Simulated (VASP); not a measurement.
A run of VASP 6.6.1 is set up as follows.

INCAR

```
SYSTEM = RbGdSe2
  PREC = Accurate
  ENCUT = 520
  EDIFF = 1E-6
  ISMEAR = 0
  SIGMA = 0.05
  LREAL = .FALSE.
  LASPH = .TRUE.
  NELM = 150
  ALGO = Normal
  ISIF = 2
  LWAVE = .FALSE.
  LCHARG = .FALSE.
  ISPIN = 2
  MAGMOM = 0 7.72 -0.05 -0.05
  LORBIT = 11
  LMAXMIX = 6
  LDAU = .TRUE.
  LDAUTYPE = 2
  LDAUL = -1 3 -1
  LDAUU = 0 7 0
  LDAUJ = 0 0 0
  LDAUPRINT = 1
  GGA = PS
  NBANDS = 32
```

KPOINTS

```
regular mesh
0
G
  5 5 5
  0 0 0
```

The input POSCAR:

```
RbGdSe2
1.0
    2.1406524700      1.2359062800      7.7713853500
   -2.1406524700      1.2359062800      7.7713853500
    0.0000000000     -2.4718125600      7.7713853500
Rb Gd Se
1 1 2
Direct
    0.5000000000      0.5000000000      0.5000000000
    0.0000000000      0.0000000000      0.0000000000
    0.2667000000      0.2667000000      0.2667000000
    0.7333000000      0.7333000000      0.7333000000
```

Potentials or basis: VASP PAW PBE potentials, release 64 (Rb_sv, Gd, Se).

The run is started by

```console
$ cat potpaw_PBE.64/Rb_sv/POTCAR potpaw_PBE.64/Gd/POTCAR potpaw_PBE.64/Se/POTCAR > POTCAR
$ mpirun -np 1 vasp_std > vasp.out
```

Q: What does it give for the net moment?

A: 7.00 μB per cell.

Q: Predict the band gap on the k mesh.

A: 1.73 eV (least direct gap 2.34 eV).

Forces on the atoms (eV/Å):
```
Rb   0.000  0.000  0.000
Gd   0.000  0.000  0.000
Se   0.000  0.000  0.095
Se   0.000  0.000 -0.095
```

Caveat: the PAW data sets were made with another functional, which shifts forces and pressure a little; spin-orbit coupling is left out, which moves the levels of the heavy elements; an odd mesh through Γ misses points on the zone boundary, where band edges can lie; a cell with one magnetic atom can't hold antiferromagnetic order, which such compounds often take.

Time and hardware: the PBEsol+U single point behind this (4 atoms in its input) needed 28 min (wall time) on one MPI rank of Intel Xeon 8259CL. The host was shared with other jobs.
